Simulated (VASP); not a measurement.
Level of theory: PBE GGA with D3 dispersion (zero damping), VASP's PBE PAW potentials (set 64) (plane waves; VASP).

Input for VASP

File KPOINTS:
```
k-points along high-symmetry lines
10
Line-mode
Reciprocal
  0.000000   0.000000   0.000000 ! GAMMA
  0.000000   0.500000   0.000000 ! X

  0.000000   0.500000   0.000000 ! X
  0.500000   0.500000   0.000000 ! M

  0.500000   0.500000   0.000000 ! M
  0.000000   0.000000   0.000000 ! GAMMA

  0.000000   0.000000   0.000000 ! GAMMA
  0.000000   0.000000   0.500000 ! Z

  0.000000   0.000000   0.500000 ! Z
  0.000000   0.500000   0.500000 ! R

  0.000000   0.500000   0.500000 ! R
  0.500000   0.500000   0.500000 ! A

  0.500000   0.500000   0.500000 ! A
  0.000000   0.000000   0.500000 ! Z

  0.000000   0.500000   0.000000 ! X
  0.000000   0.500000   0.500000 ! R

  0.500000   0.500000   0.000000 ! M
  0.500000   0.500000   0.500000 ! A
```

### POSCAR
```
ZnF2
1
    4.7538996078     0.0000000000     0.0000000000
    0.0000000000     4.7538996078     0.0000000000
    0.0000000000     0.0000000000     3.1937489425
Zn F
2 4
Direct
  0.0000000000   0.0000000000   0.0000000000
  0.5000000000   0.5000000000   0.5000000000
  0.3036263905   0.3036263905   0.0000000000
  0.8036263905   0.1963736095   0.5000000000
  0.1963736095   0.8036263905   0.5000000000
  0.6963736095   0.6963736095   0.0000000000
```

### INCAR
```
# general
SYSTEM =ZnF2
PREC   =Accurate
ENCUT  =520
LREAL  =.False.
LASPH  =.True.
ICHARG =11

# electronic loop
EDIFF  =1E-7
NELM   =100
ALGO   =Normal
LMAXMIX=4

# smearing
ISMEAR =0
SIGMA  =0.05

# functional
GGA    =PE
IVDW   =11

# output
LWAVE  =.False.
LCHARG =.False.
LORBIT =11
```

POTCAR, in this order: Zn F (PBE.64 set). Program: vasp_std. Read from the step before: CHGCAR.

Output

**OSZICAR**
```
       N       E                     dE             d eps       ncg     rms          rms(c)
DAV:   1     0.589467758128E+03    0.58947E+03   -0.27643E+04  5626   0.228E+03
DAV:   2     0.423958955845E+02   -0.54707E+03   -0.52625E+03  6294   0.544E+02
DAV:   3    -0.217026557904E+02   -0.64099E+02   -0.63501E+02  6504   0.188E+02
DAV:   4    -0.231054542609E+02   -0.14028E+01   -0.14016E+01  6301   0.311E+01
DAV:   5    -0.231184861817E+02   -0.13032E-01   -0.13031E-01  6469   0.275E+00
DAV:   6    -0.231186962847E+02   -0.21010E-03   -0.21008E-03  6406   0.310E-01
DAV:   7    -0.231187010369E+02   -0.47522E-05   -0.47522E-05  6511   0.405E-02
DAV:   8    -0.231187011709E+02   -0.13401E-06   -0.13400E-06  5995   0.605E-03
DAV:   9    -0.231187011751E+02   -0.41855E-08   -0.41856E-08  4611   0.973E-04
   1 F= -.23912414E+02 E0= -.23912414E+02  d E =-.393662E-13
```

### OUTCAR
```
 val. band max:       -1.5392698127   @ k =   0.0000   0.0000   0.0000

 cond. band min:       1.8849400307   @ k =   0.0000   0.0000   0.0000



 k-point     1 :       0.0000    0.0000    0.0000
  band No.  band energies     occupation
      1     -23.0743      2.00000
      2     -22.3659      2.00000
      3     -22.3659      2.00000
      4     -22.3377      2.00000
      5      -7.3957      2.00000
      6      -6.6078      2.00000
      7      -5.8879      2.00000
      8      -5.8879      2.00000
      9      -5.7703      2.00000
     10      -4.6089      2.00000
     11      -4.6089      2.00000
     12      -4.5446      2.00000
     13      -4.5357      2.00000
     14      -4.4781      2.00000
     15      -4.4368      2.00000
     16      -4.4368      2.00000
     17      -4.3769      2.00000
     18      -4.0024      2.00000
     19      -3.3833      2.00000
     20      -3.0709      2.00000
     21      -2.8597      2.00000
     22      -2.8597      2.00000
     23      -2.5268      2.00000
     24      -1.8544      2.00000
     25      -1.8544      2.00000
     26      -1.5393      2.00000
     27       1.8849      0.00000
     28       7.5295      0.00000
     29       8.0730      0.00000
     30       8.0730      0.00000
     31      11.9152      0.00000

 k-point     2 :       0.0000    0.0556    0.0000
  band No.  band energies     occupation
      1     -23.0698      2.00000
      2     -22.3830      2.00000
      3     -22.3648      2.00000
      4     -22.3262      2.00000
      5      -7.3811      2.00000
      6      -6.6025      2.00000
      7      -5.8872      2.00000
      8      -5.8866      2.00000
      9      -5.7621      2.00000
     10      -4.6926      2.00000
     11      -4.6837      2.00000
     12      -4.5796      2.00000
     13      -4.5112      2.00000
     14      -4.4489      2.00000
     15      -4.4443      2.00000
     16      -4.3843      2.00000
     17      -4.3227      2.00000
     18      -3.9842      2.00000
...
```

The density is held fixed in this step, so its total energy and stress have no physical meaning.

The compound is ZnF2 in the rutile structure. It was relaxed first.
